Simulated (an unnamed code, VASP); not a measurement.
**MoW (MoW in the B2 ordering) in two plane-wave programs**

One calculation is typed for both programs; each brings its own data sets. How far apart do they land? The cell is generated by rule, not measured, and may not be a known phase. The cell is taken from a series of runs on this material, whose earlier steps may have relaxed, scaled, displaced or heated it; both programs get it as it stands.

Program: the unnamed code. Level of theory: plane waves, with VASP 6.6.1 beside it; PBE. Results are calculated unless marked as measured.

The structure was built from a prototype and need not be the compound's stable phase.

**1. Set-up**

The structure is cubic, space group Pm-3m (No. 221). Conventional cell: a = 3.172 Å, b = 3.172 Å, c = 3.172 Å, α = 90.00°, β = 90.00°, γ = 90.00°. Nearest to Mo lie 8 W at 2.75 Å. W has 8 Mo at 2.75 Å nearest. Farther neighbours are not listed.

**2. The unnamed code: zone-centre phonons, PBE**

The unnamed code runs on its default PAW (the set named soft_2) files.

Second derivatives magnify differences that forces hide, and they need a tight electronic threshold.

File input.yaml:

```yaml
crystal:
  lattice:
    - [3.1723782136, 0.0, 0.0]
    - [0.0, 3.1723782136, 0.0]
    - [0.0, 0.0, 3.1723782136]
  atoms:
    - { symbol: Mo, position: [0.0, 0.0, 0.0] }
    - { symbol: W, position: [0.5, 0.5, 0.5] }
kpoints:
  mp_grid: { grid: [9, 9, 9] }
hamiltonian:
  xc: pbe
scf:
  occupations: { method: methfessel_paxton, width: 0.2 }
output:
  eigenvalues: true
phonons:
  method: dfpt
  qmesh: [3, 3, 3]
  temperatures: { t_max: 1000, t_step: 50 }
  qpath:
    path:
      - [[0.0, 0.0, 0.0], [0.0, 0.5, 0.0], [0.5, 0.5, 0.0], [0.0, 0.0, 0.0], [0.5, 0.5, 0.5], [0.0, 0.5, 0.0]]
      - [[0.5, 0.5, 0.5], [0.5, 0.5, 0.0]]
    npoints: 10
  electrical_resistivity:
    mesh: [12, 12, 12]
    temperatures: [20.0, 50.0, 77.0, 100.0, 150.0, 200.0, 300.0, 400.0, 600.0, 800.0]
```

Started as:

```
$ dft run input.yaml --threads 4 --pin off --max-ram 8192MiB --backend cpu --events-out ev --progress --plain --runs-dir out
```

Numbers of over 12 decimals in the logs are rounded to 6 here.

Log:

```text
Engine: dft, x86_64-unknown-linux-gnu
Pseudopotentials: kind: paw
Pseudopotential: Mo, paw, valence charge 14, recommended cutoff 420 eV (normal), Mo.paw
Pseudopotential: W, paw, valence charge 14, recommended cutoff 420 eV (normal), W.paw
Functional definition: PBE
  parameter kappa = 0.804
  parameter beta = 0.066725
  exchange = pbe_x(kappa = kappa, mu = beta*pi^2/3)
  correlation = pbe_c(beta = beta)
Crystal: 2 atoms, lattice volume = 31.927 Å³
Basis set: ecut = 420 eV, 619 PW (Γ), exchange–correlation on 48×48×48 points (8 copies of the dense FFT grid, shifted against one another)
Bands: 18, of which v1, the nominal top of the filled ones, is band 14 counted from 1 (13 counted from 0)
Symmetry: 48 space group operations
k-points: 35 of 729
Non-local potential: Mo, projectors of the file, l = 0: 3, l = 1: 2, l = 2: 2, l = 3: 1
Non-local potential: W, projectors of the file, l = 0: 3, l = 1: 2, l = 2: 2, l = 3: 1
PAW form: soft (Blöchl's): semilocal exchange-correlation on the pseudo side does not see the compensation charge
PAW one-centre angular grid: Mo, 590 points (default); XC on 64 Gauss nodes
PAW one-centre angular grid: W, 590 points (default); XC on 64 Gauss nodes
Initial density: superposition of atomic densities (neutral atoms: chi_scale 0, normalization atom), corrected by the library's trained network
Initial wavefunctions: pseudopotential atomic-orbital guess
Functional: x = pbe(κ = 0.804, μ = 0.219515), c = pbe(β = 0.066725)
SCF iter   1: F=—  HF=-15340.854788 eV  |F-HF|=—  |Δ(HF+E_count)|=         —  Δρ=6.45e-3  dr2=2.71e-2  ethr=1.77e-3  ⟨swp⟩=5.1  Hψ=2658  notcnv=0
preconditioner: auto → none  [metal: Δε(μ)=0.049 eV  Ē_g=5.041 eV  σ=0.200 eV  W_gap=0.21  n_scr=6 (ndim 8)  ℏωp=22.8 eV  f_vac=0.000  D(μ)=1.67/eV (n_scr^D=18)  sad-step TF]
SCF iter   2: F=—  HF=-15340.854306 eV  |F-HF|=—  |Δ(HF+E_count)|=   4.83e-4  S|Δr|=    0.00e0  Δρ=4.82e-3  dr2=1.57e-2  ethr=9.69e-5  ⟨swp⟩=1.0  Hψ=910  notcnv=0
SCF iter   3: F=—  HF=-15340.852666 eV  |F-HF|=—  |Δ(HF+E_count)|=   1.64e-3  S|Δr|=    0.00e0  Δρ=5.33e-4  dr2=7.06e-5  ethr=5.62e-5  ⟨swp⟩=1.8  Hψ=663  notcnv=0
SCF iter   4: F=—  HF=-15340.852662 eV  |F-HF|=—  |Δ(HF+E_count)|=   3.61e-6  S|Δr|=    0.00e0  Δρ=1.10e-4  dr2=3.14e-6  ethr=2.52e-7  ⟨swp⟩=2.0  Hψ=813  notcnv=0
SCF iter   5: F=—  HF=-15340.852664 eV  |F-HF|=—  |Δ(HF+E_count)|=   1.90e-6  S|Δr|=    0.00e0  Δρ=1.71e-5  dr2=1.39e-7  ethr=1.12e-8  ⟨swp⟩=2.2  Hψ=825  notcnv=0
SCF iter   6: F=—  HF=-15340.852664 eV  |F-HF|=—  |Δ(HF+E_count)|=   1.28e-8  S|Δr|=    0.00e0  Δρ=2.54e-6  dr2=2.50e-9  ethr=4.98e-10  ⟨swp⟩=2.4  Hψ=919  notcnv=0
SCF iter   7: F=—  HF=-15340.852664 eV  |F-HF|=—  |Δ(HF+E_count)|=  2.18e-10  S|Δr|=    0.00e0  Δρ=4.46e-7  dr2=4.16e-11  ethr=8.94e-12  ⟨swp⟩=2.4  Hψ=948  notcnv=0
SCF iter   8: F=-15340.852664 eV  HF=-15340.852664 eV  |F-HF|=3.64e-12  |Δ(HF+E_count)|=  1.27e-11  S|Δr|=    0.00e0  Δρ=7.94e-8  dr2=1.61e-12  ethr=1.00e-12  ⟨swp⟩=5.5  Hψ=2540  notcnv=0
SCF 1 converged in 8 iterations: F = -15340.852664 eV  dr2 = 1.61e-12
  greatest PAW one-centre occupation: 1.000 electrons in one spin orbital (limit 2), on the W atom at site 1 (counted from 0), in its partial waves of l = 0
Initial density: read from a saved state, or passed on in memory by an earlier SCF of this step, an earlier step, the calling program or the single point that the run made first
iter 1 solved again at ethr=2.08e-8 eV; its pass at ethr=3.10e-3 eV (dr2=5.83e-6 eV) is discarded
SCF iter   1: F=—  HF=-15340.852666 eV  |F-HF|=—  |Δ(HF+E_count)|=         —  Δρ=3.46e-7  dr2=5.72e-11  ethr=2.08e-8  ⟨swp⟩=3.3  Hψ=4657  notcnv=0
eigensolver tolerance schedule: the retry pair's looser diagonalisation over-reported the residual by 101886.73 of it (diagonalisation noise at 2.16 of the residual, at the tolerance the schedule requests for it); recorded, not acted on — ethr = c·dr2/N_el stays at c = 1.0e-1
preconditioner: auto → none  [metal: Δε(μ)=0.037 eV  Ē_g=5.046 eV  σ=0.200 eV  W_gap=0.16  n_scr=6 (ndim 8)  ℏωp=22.8 eV  f_vac=0.000  D(μ)=1.78/eV (n_scr^D=18)]
SCF iter   2: F=—  HF=-15340.852664 eV  |F-HF|=—  |Δ(HF+E_count)|=   1.99e-6  S|Δr|=    0.00e0  Δρ=1.85e-7  dr2=1.07e-11  ethr=1.00e-12  ⟨swp⟩=3.3  Hψ=1402  notcnv=0
SCF iter   3: F=-15340.852664 eV  HF=-15340.852664 eV  |F-HF|=1.82e-12  |Δ(HF+E_count)|=  1.27e-11  S|Δr|=    0.00e0  Δρ=1.22e-7  dr2=4.97e-12  ethr=1.00e-12  ⟨swp⟩=2.3  Hψ=1226  notcnv=0
SCF 2 converged in 3 iterations: F = -15340.852664 eV  dr2 = 4.97e-12
phonons: the bands overlap, so this run is a metal and interpolates without the dipole-dipole term. If the crystal is really an insulator or semiconductor, its LO-TO splitting is missing
NSCF: frozen V_eff on 35 k-points
NSCF: frozen V_eff on 75 k-points
[...]
--- Band table (eV; the first three rows and the last of 35) ---
  k-point 0: bands = [... 10 lower, 16.0027, 20.2557, 20.2557, 20.2557, 23.4474, 23.4474, 26.0192, 26.0192]
  k-point 1: bands = [... 10 lower, 16.2337, 20.2340, 20.2340, 20.3819, 23.0542, 23.5848, 25.1294, 25.1294]
  k-point 2: bands = [... 10 lower, 16.8262, 20.2207, 20.2207, 20.7543, 22.0527, 23.6576, 23.6576, 23.9540]
  k-point 34: bands = [... 10 lower, 18.5040, 19.0565, 19.0565, 19.1283, 23.9207, 23.9207, 24.6751, 24.6751]
--- Phonons (Γ-DFPT): 2 representative perturbations + reference (Σ response iterations 8) ---
[...]
at the Fermi level of each mesh (of a tensor a third of its trace):
           mesh   spin    states/(eV spin)  plasma energy (eV)         λ      λ_tr    ħω_log (meV)
       12×12×12                     0.5362              6.2913    0.3393    0.3113          20.478
          6×6×6                     0.4819              6.4460    0.3439    0.3165          20.926
          3×3×3                     0.4694              6.3373    0.3435    0.3172          21.039
  resistivity on the deck's mesh, µΩ·cm:
     T (K)       trace/3  mesh converged            xx            yy            zz    lowest order   relaxation time
     20.00     4.6248e-3              no     4.6248e-3     4.6248e-3     4.6248e-3       8.2131e-3         5.8343e-3
     50.00     2.4054e-1              no     2.4054e-1     2.4054e-1     2.4054e-1       3.4291e-1         2.5376e-1
     77.00     9.0096e-1              no     9.0096e-1     9.0096e-1     9.0096e-1        1.1147e0         9.4807e-1
    100.00      1.6579e0              no      1.6579e0      1.6579e0      1.6579e0        1.9157e0          1.7474e0
    150.00      3.4159e0              no      3.4159e0      3.4159e0      3.4159e0        3.7102e0          3.6031e0
    200.00      5.0983e0             yes      5.0983e0      5.0983e0      5.0983e0        5.4452e0          5.3764e0
    300.00      8.2086e0             yes      8.2086e0      8.2086e0      8.2086e0        8.7520e0          8.6548e0
    400.00      1.1103e1             yes      1.1103e1      1.1103e1      1.1103e1        1.1929e1          1.1711e1
    600.00      1.6495e1             yes      1.6495e1      1.6495e1      1.6495e1        1.8052e1          1.7414e1
    800.00      2.1524e1             yes      2.1524e1      2.1524e1      2.1524e1        2.3965e1          2.2747e1
  mean free path at 20 K (of a tensor a third of its trace): 26686 nm by what each carries, 19911 by the Fermi surface alone
  Hall coefficient in a weak field at 20 K (a third of the trace): 5.728e-11 m³/C (how far it moves between the two finest meshes is not known); by each state's relaxation time: 2.584e-11 m³/C; by a constant relaxation time: 9.423e-11 m³/C
  mean free path at 50 K (of a tensor a third of its trace): 525 nm by what each carries, 383 by the Fermi surface alone
  Hall coefficient in a weak field at 50 K (a third of the trace): 1.960e-10 m³/C (how far it moves between the two finest meshes is not known); by each state's relaxation time: 2.004e-10 m³/C; by a constant relaxation time: 9.879e-11 m³/C
  mean free path at 77 K (of a tensor a third of its trace): 137 nm by what each carries, 102 by the Fermi surface alone
  Hall coefficient in a weak field at 77 K (a third of the trace): 2.227e-10 m³/C (how far it moves between the two finest meshes is not known); by each state's relaxation time: 2.346e-10 m³/C; by a constant relaxation time: 1.013e-10 m³/C
  mean free path at 100 K (of a tensor a third of its trace): 72.8 nm by what each carries, 55.5 by the Fermi surface alone
  Hall coefficient in a weak field at 100 K (a third of the trace): 2.254e-10 m³/C (how far it moves between the two finest meshes is not known); by each state's relaxation time: 2.374e-10 m³/C; by a constant relaxation time: 1.026e-10 m³/C
  mean free path at 150 K (of a tensor a third of its trace): 34.1 nm by what each carries, 27.0 by the Fermi surface alone
  Hall coefficient in a weak field at 150 K (a third of the trace): 2.226e-10 m³/C (how far it moves between the two finest meshes is not known); by each state's relaxation time: 2.335e-10 m³/C; by a constant relaxation time: 1.042e-10 m³/C
  mean free path at 200 K (of a tensor a third of its trace): 22.5 nm by what each carries, 18.1 by the Fermi surface alone
  Hall coefficient in a weak field at 200 K (a third of the trace): 2.219e-10 m³/C (how far it moves between the two finest meshes is not known); by each state's relaxation time: 2.322e-10 m³/C; by a constant relaxation time: 1.055e-10 m³/C
  mean free path at 300 K (of a tensor a third of its trace): 14.0 nm by what each carries, 11.2 by the Fermi surface alone
  Hall coefficient in a weak field at 300 K (a third of the trace): 2.266e-10 m³/C (how far it moves between the two finest meshes is not known); by each state's relaxation time: 2.365e-10 m³/C; by a constant relaxation time: 1.085e-10 m³/C
  mean free path at 400 K (of a tensor a third of its trace): 10.4 nm by what each carries, 8.29 by the Fermi surface alone
  Hall coefficient in a weak field at 400 K (a third of the trace): 2.341e-10 m³/C (how far it moves between the two finest meshes is not known); by each state's relaxation time: 2.439e-10 m³/C; by a constant relaxation time: 1.115e-10 m³/C
  mean free path at 600 K (of a tensor a third of its trace): 7.11 nm by what each carries, 5.58 by the Fermi surface alone
  Hall coefficient in a weak field at 600 K (a third of the trace): 2.489e-10 m³/C (how far it moves between the two finest meshes is not known); by each state's relaxation time: 2.583e-10 m³/C; by a constant relaxation time: 1.163e-10 m³/C
  mean free path at 800 K (of a tensor a third of its trace): 5.47 nm by what each carries, 4.28 by the Fermi surface alone
  Hall coefficient in a weak field at 800 K (a third of the trace): 2.603e-10 m³/C (how far it moves between the two finest meshes is not known); by each state's relaxation time: 2.691e-10 m³/C; by a constant relaxation time: 1.186e-10 m³/C
  the resistivity times a path that all electrons share, by the Fermi surface of the deck's mesh alone (a third of the trace): 9.208e-16 Ω·m²
  not converged in the mesh (λ; λ_tr; the resistivity at 20 K by 50.91 %; the resistivity at 50 K by 12.19 %; the resistivity at 77 K by 5.84 %; the resistivity at 100 K by 3.84 %; the resistivity at 150 K by 2.13 %): between neighbouring meshes, the two finest first, λ moves by 1.36 % and 0.13 %, λ_tr by 1.69 % and 0.19 % and the resistivity by up to 50.91 % and 41.18 %; an estimate, no bound, puts it up to 6.3e-7 % above the Boltzmann equation's exact value after up to 7 iterations (at most 30 are made, fewer where the estimate is under 1.0e-6 % of each spin channel's own resistivity)
  vibrations of 27 cells: unjudged by the run; compare a larger repeat
  the changes of the potential over all sites missed a rigid shift's by 0.00 % (the site terms' by 0.02 %)
  at the force constants' own smearing the fine mesh and the k-points of their solves give squared frequencies that differ by 27.5 % of the larger at the most, at (0, 0, 0)
```

The job ended after 2.4 min (4 threads of Intel Xeon Platinum 8375C at 2.90GHz (Ice Lake), shared host; peak memory 4.1 GiB).

The column dr2 measures how far the density is from self-consistency, as an energy; F and HF (Harris–Foulkes) agree once it is small.

(Continued in part 2 of 2.)

[Lines on the potential files, build, host, timing and source positions are cut from VASP's logs without a mark.]

[Logs are printed without paths, hosts, clocks, repeated set-up lines and the standing remarks that a program may print on its own settings, such as how far it seeks lower states.]

[Hosts, paths, dates, database ids (printed as entryN), source tags and the programs' standing remarks are cut or masked in the printed files.]

[VASP runs that did not converge can be left out without a line of their own.]
